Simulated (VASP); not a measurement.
Here is the system:

```
CELL_PARAMETERS angstrom
      4.61520     0.00000     0.00000
      0.00000     4.61520     0.00000
      0.00000     0.00000     3.04778
ATOMIC_POSITIONS crystal
  Mg 0.50584 0.50016 0.49644
  Mg 0.99831 0.99715 0.99505
  F  0.70194 0.70197 0.00633
  F  0.29682 0.30701 0.01207
  F  0.80828 0.19931 0.50362
  F  0.18881 0.79439 0.48649
```

Method: PBE GGA, VASP's PBE PAW potentials (set 64) (plane waves; VASP 6.6.1). Numerical set-up: 400 eV cut-off, 4×4×6 Γ-centred mesh, Fermi-Dirac smearing of 0.050 eV, potentials Mg F.

At this cut-off the stress carries a Pulay error, which pulls relaxed volumes low.

Problem. Which forces act on the atoms, in eV/Å?

Solution. 
```tsv
atom	Fx	Fy	Fz
Mg1	-0.250	0.037	0.303
Mg2	0.310	0.196	0.017
F3	-0.399	-0.256	-0.209
F4	0.273	-0.109	-0.302
F5	-0.230	0.056	-0.076
F6	0.294	0.076	0.266
```

Problem. Give the stress tensor in GPa (positive for a compressed cell).

Solution. 
```
-6.33   0.24   0.49
 0.24  -6.33  -0.30
 0.49  -0.30  -6.30
```
The pressure is its mean diagonal, -6.32 GPa.

The structure comes from a computed database's MgF2 entry; how it stands against other phases isn't given here. The cell was not relaxed at this level, atoms are displaced from their ideal sites.
